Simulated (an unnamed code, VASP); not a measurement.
# Zr2CO2 (Zr2CO2 MXene, 4 layers) in two plane-wave programs

One calculation is typed for both programs; each brings its own data sets. How far apart do they land? Of the first pair: The structure shown is the start of the unnamed-code relaxation below; VASP solves that cell, so the two are compared at the walk's first step.

Method: plane waves, with VASP 6.6.1 beside it; PBE with D3(BJ), in the unnamed code.

## 1. The starting structure

The cell holds 80 atoms: 16 C, 32 Zr and 32 O. Its edges and angles: a = 6.752 Å, b = 6.752 Å, c = 40.780 Å, α = 90.0°, β = 90.0°, γ = 120.0°. It derives from Zr2CO2 (Zr2CO2 MXene). As first built, before any earlier steps moved the atoms or strained the cell (in the runner's words): 4 layers of Zr2CO2 MXene (a = 3.31 A), 2 x 2 cells, biaxial strain +2 %, every second layer slid by 0.167 of a1 + 2 a2; facing atoms 2.84, 2.72, 2.82 A apart;. Vacuum lies along c.

## 2. The unnamed code: relaxation, PBE with D3(BJ)

The unnamed code runs on its default PAW (the set named soft_2) files.

The two programs are compared at the cell with which this relaxation starts, whose forces are those of its first step.

The input, input.yaml:

```yaml
crystal:
  lattice:
    - [6.7524, 0.0, 0.0]
    - [-3.3762, 5.84775, 0.0]
    - [0.0, 0.0, 40.78]
  atoms:
    - { symbol: C, position: [0.00404, 0.00017, 0.22835] }
    - { symbol: Zr, position: [0.16704, 0.33497, 0.26193] }
    - { symbol: Zr, position: [0.33202, 0.1635, 0.19448] }
    - { symbol: O, position: [0.33551, 0.16654, 0.28419] }
    - { symbol: O, position: [0.16881, 0.33586, 0.17151] }
    - { symbol: C, position: [0.00351, 0.50165, 0.2282] }
    - { symbol: Zr, position: [0.16715, 0.83519, 0.26144] }
    - { symbol: Zr, position: [0.33121, 0.66489, 0.19415] }
    - { symbol: O, position: [0.33593, 0.66698, 0.28433] }
    - { symbol: O, position: [0.16337, 0.83428, 0.17136] }
    - { symbol: C, position: [0.49751, 0.99558, 0.2283] }
    - { symbol: Zr, position: [0.6677, 0.33459, 0.26154] }
    - { symbol: Zr, position: [0.83174, 0.16714, 0.19407] }
    - { symbol: O, position: [0.83438, 0.1682, 0.28441] }
    - { symbol: O, position: [0.66602, 0.33446, 0.17153] }
    - { symbol: C, position: [0.49717, 0.49893, 0.22794] }
    - { symbol: Zr, position: [0.66697, 0.83423, 0.26152] }
    - { symbol: Zr, position: [0.83586, 0.66864, 0.19466] }
    - { symbol: O, position: [0.83563, 0.66683, 0.28463] }
    - { symbol: O, position: [0.66606, 0.83417, 0.17211] }
    - { symbol: C, position: [0.08265, 0.16773, 0.41044] }
    - { symbol: Zr, position: [0.24988, 0.49876, 0.44427] }
    - { symbol: Zr, position: [0.42165, 0.33542, 0.37657] }
    - { symbol: O, position: [0.41443, 0.33195, 0.46665] }
    - { symbol: O, position: [0.25154, 0.50099, 0.35418] }
    - { symbol: C, position: [0.08578, 0.66983, 0.41034] }
    - { symbol: Zr, position: [0.25153, 0.00162, 0.44432] }
    - { symbol: Zr, position: [0.41572, 0.83337, 0.37668] }
    - { symbol: O, position: [0.41712, 0.83494, 0.4668] }
    - { symbol: O, position: [0.24876, 0.99816, 0.35355] }
    - { symbol: C, position: [0.58443, 0.16791, 0.41046] }
    - { symbol: Zr, position: [0.74855, 0.49784, 0.44395] }
    - { symbol: Zr, position: [0.91897, 0.33239, 0.37638] }
    - { symbol: O, position: [0.91806, 0.33632, 0.46664] }
    - { symbol: O, position: [0.74856, 0.49933, 0.35389] }
    - { symbol: C, position: [0.58298, 0.66681, 0.4104] }
    - { symbol: Zr, position: [0.75017, 0.00078, 0.44408] }
    - { symbol: Zr, position: [0.91634, 0.83438, 0.37694] }
    - { symbol: O, position: [0.91879, 0.83498, 0.46707] }
    - { symbol: O, position: [0.7482, 0.99513, 0.35393] }
    - { symbol: C, position: [0.99981, 0.00213, 0.59003] }
    - { symbol: Zr, position: [0.16633, 0.33536, 0.62304] }
    - { symbol: Zr, position: [0.33231, 0.16612, 0.55683] }
    - { symbol: O, position: [0.3352, 0.16705, 0.64627] }
    - { symbol: O, position: [0.16737, 0.33307, 0.53344] }
    - { symbol: C, position: [0.99978, 0.5004, 0.58992] }
    - { symbol: Zr, position: [0.16479, 0.8338, 0.62335] }
    - { symbol: Zr, position: [0.33586, 0.66663, 0.55621] }
    - { symbol: O, position: [0.33681, 0.66889, 0.64645] }
    - { symbol: O, position: [0.16558, 0.83403, 0.53344] }
    - { symbol: C, position: [0.50258, 0.00105, 0.58997] }
    - { symbol: Zr, position: [0.66503, 0.33369, 0.62305] }
    - { symbol: Zr, position: [0.83208, 0.16468, 0.5566] }
    - { symbol: O, position: [0.83558, 0.16935, 0.64616] }
    - { symbol: O, position: [0.66712, 0.33436, 0.53345] }
    - { symbol: C, position: [0.50152, 0.50295, 0.5899] }
    - { symbol: Zr, position: [0.66344, 0.82998, 0.62355] }
    - { symbol: Zr, position: [0.83071, 0.66557, 0.5564] }
    - { symbol: O, position: [0.83484, 0.66636, 0.64631] }
    - { symbol: O, position: [0.66822, 0.83158, 0.53343] }
    - { symbol: C, position: [0.08411, 0.16956, 0.77226] }
    - { symbol: Zr, position: [0.24879, 0.49873, 0.80531] }
    - { symbol: Zr, position: [0.41941, 0.3373, 0.73857] }
    - { symbol: O, position: [0.4169, 0.33189, 0.82844] }
    - { symbol: O, position: [0.24832, 0.5007, 0.71563] }
    - { symbol: C, position: [0.08389, 0.66478, 0.77171] }
    - { symbol: Zr, position: [0.24991, 0.99874, 0.80581] }
    - { symbol: Zr, position: [0.41691, 0.83419, 0.73901] }
    - { symbol: O, position: [0.42013, 0.83494, 0.82777] }
    - { symbol: O, position: [0.24911, 0.99674, 0.71549] }
    - { symbol: C, position: [0.5845, 0.16858, 0.77208] }
    - { symbol: Zr, position: [0.74941, 0.50287, 0.80525] }
    - { symbol: Zr, position: [0.91523, 0.33284, 0.73818] }
    - { symbol: O, position: [0.91552, 0.33269, 0.82803] }
    - { symbol: O, position: [0.74876, 0.49824, 0.71491] }
    - { symbol: C, position: [0.58578, 0.66634, 0.77168] }
    - { symbol: Zr, position: [0.75114, 0.00102, 0.80599] }
    - { symbol: Zr, position: [0.91966, 0.83593, 0.73823] }
    - { symbol: O, position: [0.9198, 0.83611, 0.82837] }
    - { symbol: O, position: [0.74997, 0.99975, 0.71548] }
kpoints:
  mp_grid: { grid: [2, 2, 1] }
hamiltonian:
  xc: pbe
  dispersion: d3bj
scf:
  occupations: { method: gaussian, width: 0.05 }
output:
  forces: true
relax:
  f_tol: 0.03
  max_steps: 94
```

Command:

```sh
$ dft run input.yaml --threads 8 --pin off --max-ram 15872MiB --backend cpu --events-out ev --progress --plain --runs-dir out
```

Numbers of over 12 decimals in the logs are rounded to 6 here.

The program printed:

```text
Engine: dft, aarch64-unknown-linux-gnu
Pseudopotentials: kind: paw
Pseudopotential: C, paw, valence charge 4, recommended cutoff 420 eV (normal), C.paw
Pseudopotential: Zr, paw, valence charge 12, recommended cutoff 420 eV (normal), Zr.paw
Pseudopotential: O, paw, valence charge 6, recommended cutoff 420 eV (normal), O.paw
Functional definition: PBE
  parameter kappa = 0.804
  parameter beta = 0.066725
  exchange = pbe_x(kappa = kappa, mu = beta*pi^2/3)
  correlation = pbe_c(beta = beta)
Crystal: 80 atoms, lattice volume = 1610.253 Å³
Basis set: ecut = 420 eV, 31517 PW (Γ), exchange–correlation on 96×96×576 points (8 copies of the dense FFT grid, shifted against one another)
Bands: 400, of which v1, the nominal top of the filled ones, is band 320 counted from 1 (319 counted from 0)
Symmetry: 1 space group operations
Space group: P1 (ITA 1), of the structure as read, at distance tolerance 1.2e-4 Å
k-points: 4
Non-local potential: C, projectors of the file, l = 0: 2, l = 1: 2, l = 2: 1
Non-local potential: Zr, projectors of the file, l = 0: 3, l = 1: 2, l = 2: 2, l = 3: 2
Non-local potential: O, projectors of the file, l = 0: 2, l = 1: 2, l = 2: 1
PAW form: soft (Blöchl's): semilocal exchange-correlation on the pseudo side does not see the compensation charge
PAW one-centre angular grid: C, 110 points (default); XC on 64 Gauss nodes
PAW one-centre angular grid: Zr, 590 points (default); XC on 64 Gauss nodes
PAW one-centre angular grid: O, 110 points (default); XC on 64 Gauss nodes
Initial density: superposition of atomic densities (neutral atoms: chi_scale 0, normalization atom), corrected by the library's trained network
Initial wavefunctions: pseudopotential atomic-orbital guess
Functional: x = pbe(κ = 0.804, μ = 0.219515), c = pbe(β = 0.066725)
SCF iter   1: F=—  HF=-156170.686756 eV  |F-HF|=—  |Δ(HF+E_count)|=         —  Δρ=5.54e-3  dr2=8.11e-1  ethr=1.77e-3  ⟨swp⟩=5.2  Hψ=6016  notcnv=0  defer=135
preconditioner: auto → Resta (q_TF=auto, 2.339 Å⁻¹)  ε∞=4.9  [insulator: Δε(μ)=1.041 eV  Ē_g=9.198 eV  σ=0.050 eV  W_gap=1.00  n_scr=384 (ndim 8)  ℏωp=18.1 eV  f_vac=0.319  D(μ)=0.00/eV (n_scr^D=0)  ε∞_Penn≈4.9  vacuum switching on, ρ_ref=6.1e-3 e/Å³]
SCF iter   2: F=—  HF=-156170.563187 eV  |F-HF|=—  |Δ(HF+E_count)|=   1.24e-1  Δρ=2.16e-3  dr2=6.61e-2  ethr=1.27e-4  ⟨swp⟩=2.0  Hψ=2504  notcnv=0  defer=270
SCF iter   3: F=—  HF=-156170.556693 eV  |F-HF|=—  |Δ(HF+E_count)|=   6.49e-3  Δρ=1.12e-3  dr2=2.33e-2  ethr=1.03e-5  ⟨swp⟩=2.0  Hψ=1956  notcnv=0  defer=270
SCF iter   4: F=—  HF=-156170.558272 eV  |F-HF|=—  |Δ(HF+E_count)|=   1.58e-3  Δρ=8.15e-4  dr2=1.66e-2  ethr=3.64e-6  ⟨swp⟩=2.2  Hψ=2061  notcnv=0  defer=270
SCF iter   5: F=—  HF=-156170.556311 eV  |F-HF|=—  |Δ(HF+E_count)|=   1.96e-3  Δρ=1.81e-4  dr2=5.70e-4  ethr=2.59e-6  ⟨swp⟩=2.2  Hψ=2056  notcnv=0  defer=270
SCF iter   6: F=—  HF=-156170.556422 eV  |F-HF|=—  |Δ(HF+E_count)|=   1.11e-4  Δρ=1.44e-4  dr2=5.30e-4  ethr=8.91e-8  ⟨swp⟩=3.0  Hψ=2567  notcnv=0  defer=277
SCF iter   7: F=—  HF=-156170.556367 eV  |F-HF|=—  |Δ(HF+E_count)|=   5.52e-5  Δρ=5.11e-5  dr2=5.94e-5  ethr=8.28e-8  ⟨swp⟩=2.0  Hψ=2031  notcnv=0  defer=277
SCF iter   8: F=-156170.556359 eV  HF=-156170.556361 eV  |F-HF|=2.26e-6  |Δ(HF+E_count)|=   6.17e-6  Δρ=1.44e-5  dr2=6.10e-6  ethr=3.52e-9  ⟨swp⟩=4.0  Hψ=4446  notcnv=0
SCF 1 converged in 8 iterations: F = -156170.556359 eV  dr2 = 6.10e-6
  greatest PAW one-centre occupation: 0.995 electrons in one spin orbital (limit 2), on the Zr atom at site 76 (counted from 0), in its partial waves of l = 0
relax step   1: F+E_penalty+E_count = -156170.55635871 eV  Δ(F+E_penalty+E_count) = +0.000e0 eV  max|allowed force component| = 1.251e0 eV/Å  Δτ_max = 0.0000 Å  (8 SCF iters, dr2 threshold 2.25e-5 eV, accepted)
Initial density: handed on by an earlier stage of this run
Initial wavefunctions: those handed on with the density
iter 1 solved again at ethr=7.34e-4 eV; its pass at ethr=3.10e-3 eV (dr2=4.70e0 eV) is discarded
SCF iter   1: F=—  HF=-156172.559284 eV  |F-HF|=—  |Δ(HF+E_count)|=         —  Δρ=1.54e-2  dr2=4.70e0  ethr=7.34e-4  ⟨swp⟩=1.0  Hψ=5768  notcnv=0  defer=184
preconditioner: auto → Resta (q_TF=auto, 2.339 Å⁻¹)  ε∞=4.8  [insulator: Δε(μ)=0.859 eV  Ē_g=9.348 eV  σ=0.050 eV  W_gap=1.00  n_scr=384 (ndim 8)  ℏωp=18.1 eV  f_vac=0.319  D(μ)=0.00/eV (n_scr^D=0)  ε∞_Penn≈4.8  vacuum switching on, ρ_ref=6.3e-3 e/Å³]
SCF iter   2: F=—  HF=-156171.448792 eV  |F-HF|=—  |Δ(HF+E_count)|=    1.11e0  Δρ=8.30e-3  dr2=1.34e0  ethr=7.34e-4  ⟨swp⟩=2.0  Hψ=1885  notcnv=0  defer=184
SCF iter   3: F=—  HF=-156171.209747 eV  |F-HF|=—  |Δ(HF+E_count)|=   2.39e-1  Δρ=5.79e-3  dr2=6.11e-1  ethr=2.10e-4  ⟨swp⟩=2.5  Hψ=2122  notcnv=0  defer=280
SCF iter   4: F=—  HF=-156171.106455 eV  |F-HF|=—  |Δ(HF+E_count)|=   1.03e-1  Δρ=1.18e-3  dr2=2.00e-2  ethr=9.54e-5  ⟨swp⟩=2.0  Hψ=2626  notcnv=0  defer=284
[...]
atom  43  Zr     0.00147901    -0.00047150     0.00276565
  atom  44  O     -0.00014908    -0.00041823    -0.00295437
  atom  45  O      0.00004199    -0.00067888     0.00186380
  atom  46  C      0.00006896    -0.00001792     0.00071146
  atom  47  Zr     0.00058497     0.00145129     0.00049792
  atom  48  Zr     0.00011681    -0.00085838     0.00604176
  atom  49  O     -0.00017841     0.00085350    -0.00035222
  atom  50  O      0.00025262     0.00139919    -0.00009327
[...]
atom  53  Zr     0.00036283     0.00100001     0.00465000
  atom  54  O     -0.00044544    -0.00061035    -0.00368203
  atom  55  O     -0.00047240    -0.00135104     0.00224975
  atom  56  C     -0.00255582     0.00121239    -0.00041843
  atom  57  Zr     0.00117224     0.00131804    -0.00001674
  atom  58  Zr     0.00183925    -0.00163208     0.00387814
  atom  59  O     -0.00052765     0.00071943    -0.00117831
  atom  60  O     -0.00074935     0.00112587    -0.00110000
  atom  61  C     -0.00049804     0.00143233    -0.00136332
  atom  62  Zr     0.00096076    -0.00086829    -0.00189478
  atom  63  Zr     0.00015358     0.00038948     0.00004460
  atom  64  O     -0.00023902     0.00016420    -0.00233485
  atom  65  O      0.00038877     0.00094877    -0.00145317
  atom  66  C     -0.00003354    -0.00086459    -0.00117300
[...]
atom  73  Zr     0.00065725     0.00065974     0.00032165
  atom  74  O     -0.00003497     0.00007912    -0.00225522
  atom  75  O     -0.00082027     0.00058597    -0.00273622
  atom  76  C     -0.00030606    -0.00159938    -0.00177634
  atom  77  Zr     0.00008387    -0.00107949    -0.00063441
  atom  78  Zr     0.00074928    -0.00027558    -0.00150268
  atom  79  O     -0.00007367     0.00028734    -0.00241959
  atom  80  O     -0.00052115    -0.00267419    -0.00357317
  max |Σ_I F_I| component: 1.88e-5 eV/Å
--- Relaxed structure (18 steps of the walk, 16 accepted, 0 SCFs on fresh bases) ---
  F+E_penalty+E_count = -156176.88417573 eV   max|allowed force component| = 6.201e-3 eV/Å
  atoms:
    - { symbol: C, position: [0.041944, 0.083478, 0.280257] }
    - { symbol: Zr, position: [0.208599, 0.416840, 0.314055] }
    - { symbol: Zr, position: [0.375229, 0.250134, 0.246433] }
    - { symbol: O, position: [0.375277, 0.250161, 0.334229] }
    - { symbol: O, position: [0.208608, 0.416791, 0.224880] }
    - { symbol: C, position: [0.041955, 0.583454, 0.280254] }
    - { symbol: Zr, position: [0.208612, 0.916843, 0.314057] }
    - { symbol: Zr, position: [0.375222, 0.750140, 0.246434] }
    - { symbol: O, position: [0.375266, 0.750150, 0.334231] }
    - { symbol: O, position: [0.208596, 0.916791, 0.224882] }
    - { symbol: C, position: [0.541933, 1.083450, 0.280259] }
    - { symbol: Zr, position: [0.708595, 0.416843, 0.314053] }
    - { symbol: Zr, position: [0.875256, 0.250133, 0.246435] }
    - { symbol: O, position: [0.875289, 0.250179, 0.334233] }
    - { symbol: O, position: [0.708586, 0.416793, 0.224883] }
    - { symbol: C, position: [0.541946, 0.583447, 0.280260] }
    - { symbol: Zr, position: [0.708603, 0.916843, 0.314058] }
    - { symbol: Zr, position: [0.875224, 0.750131, 0.246433] }
    - { symbol: O, position: [0.875292, 0.750157, 0.334223] }
    - { symbol: O, position: [0.708591, 0.916779, 0.224883] }
    - { symbol: C, position: [0.041999, 0.083586, 0.426821] }
    - { symbol: Zr, position: [0.208691, 0.416940, 0.460621] }
    - { symbol: Zr, position: [0.375311, 0.250183, 0.393029] }
    - { symbol: O, position: [0.375368, 0.250303, 0.480766] }
    - { symbol: O, position: [0.208659, 0.416880, 0.372861] }
    - { symbol: C, position: [0.042021, 0.583655, 0.426823] }
    - { symbol: Zr, position: [0.208693, -0.083060, 0.460609] }
    - { symbol: Zr, position: [0.375307, 0.750191, 0.393028] }
    - { symbol: O, position: [0.375361, 0.750319, 0.480779] }
    - { symbol: O, position: [0.208641, 0.916885, 0.372856] }
    - { symbol: C, position: [0.541998, 0.083594, 0.426813] }
    - { symbol: Zr, position: [0.708692, 0.416939, 0.460624] }
    - { symbol: Zr, position: [0.875307, 0.250201, 0.393023] }
    - { symbol: O, position: [0.875363, 0.250308, 0.480770] }
    - { symbol: O, position: [0.708637, 0.416895, 0.372861] }
    - { symbol: C, position: [0.542041, 0.583672, 0.426828] }
    - { symbol: Zr, position: [0.708680, -0.083072, 0.460606] }
    - { symbol: Zr, position: [0.875315, 0.750185, 0.393035] }
    - { symbol: O, position: [0.875383, 0.750317, 0.480776] }
    - { symbol: O, position: [0.708653, 0.916869, 0.372853] }
    - { symbol: C, position: [1.042114, 0.083737, 0.573287] }
    - { symbol: Zr, position: [0.208778, 0.417169, 0.607081] }
    - { symbol: Zr, position: [0.375390, 0.250402, 0.539498] }
    - { symbol: O, position: [0.375458, 0.250470, 0.627250] }
    - { symbol: O, position: [0.208735, 0.417039, 0.519329] }
    - { symbol: C, position: [1.042102, 0.583746, 0.573281] }
    - { symbol: Zr, position: [0.208754, 0.917129, 0.607073] }
    - { symbol: Zr, position: [0.375386, 0.750405, 0.539481] }
    - { symbol: O, position: [0.375458, 0.750476, 0.627241] }
    - { symbol: O, position: [0.208729, 0.917046, 0.519337] }
    - { symbol: C, position: [0.542121, 0.083770, 0.573280] }
    - { symbol: Zr, position: [0.708769, 0.417166, 0.607073] }
    - { symbol: Zr, position: [0.875379, 0.250389, 0.539491] }
    - { symbol: O, position: [0.875455, 0.250479, 0.627249] }
    - { symbol: O, position: [0.708737, 0.417053, 0.519326] }
    - { symbol: C, position: [0.542121, 0.583720, 0.573284] }
    - { symbol: Zr, position: [0.708767, 0.917140, 0.607076] }
    - { symbol: Zr, position: [0.875390, 0.750407, 0.539489] }
    - { symbol: O, position: [0.875457, 0.750468, 0.627245] }
    - { symbol: O, position: [0.708738, 0.917034, 0.519338] }
    - { symbol: C, position: [0.042169, 0.083850, 0.719848] }
    - { symbol: Zr, position: [0.208842, 0.417281, 0.753673] }
    - { symbol: Zr, position: [0.375478, 0.250535, 0.686044] }
    - { symbol: O, position: [0.375520, 0.250577, 0.775221] }
    - { symbol: O, position: [0.208815, 0.417190, 0.665873] }
    - { symbol: C, position: [0.042183, 0.583892, 0.719848] }
    - { symbol: Zr, position: [0.208830, 0.917273, 0.753670] }
    - { symbol: Zr, position: [0.375496, 0.750552, 0.686056] }
    - { symbol: O, position: [0.375509, 0.750558, 0.775225] }
    - { symbol: O, position: [0.208828, 0.917202, 0.665878] }
    - { symbol: C, position: [0.542179, 0.083862, 0.719848] }
    - { symbol: Zr, position: [0.708853, 0.417268, 0.753672] }
    - { symbol: Zr, position: [0.875476, 0.250541, 0.686044] }
    - { symbol: O, position: [0.875516, 0.250581, 0.775223] }
    - { symbol: O, position: [0.708823, 0.417189, 0.665878] }
    - { symbol: C, position: [0.542186, 0.583914, 0.719847] }
    - { symbol: Zr, position: [0.708841, -0.082732, 0.753669] }
    - { symbol: Zr, position: [0.875484, 0.750552, 0.686052] }
    - { symbol: O, position: [0.875506, 0.750554, 0.775224] }
    - { symbol: O, position: [0.708834, 0.917216, 0.665875] }
```

The job ended after 8.7 min (8 threads of Arm Neoverse V2, shared host; peak memory 11 GiB).

[end of part 1 of 2]

[Lines on the potential files, build, host, timing and source positions are cut from VASP's logs without a mark.]

[Logs are printed without paths, hosts, clocks, repeated set-up lines and the standing remarks that a program may print on its own settings, such as how far it seeks lower states.]

[Hosts, paths, dates, database ids (printed as entryN), source tags and the programs' standing remarks are cut or masked in the printed files.]

[VASP runs that did not converge can be left out without a line of their own.]
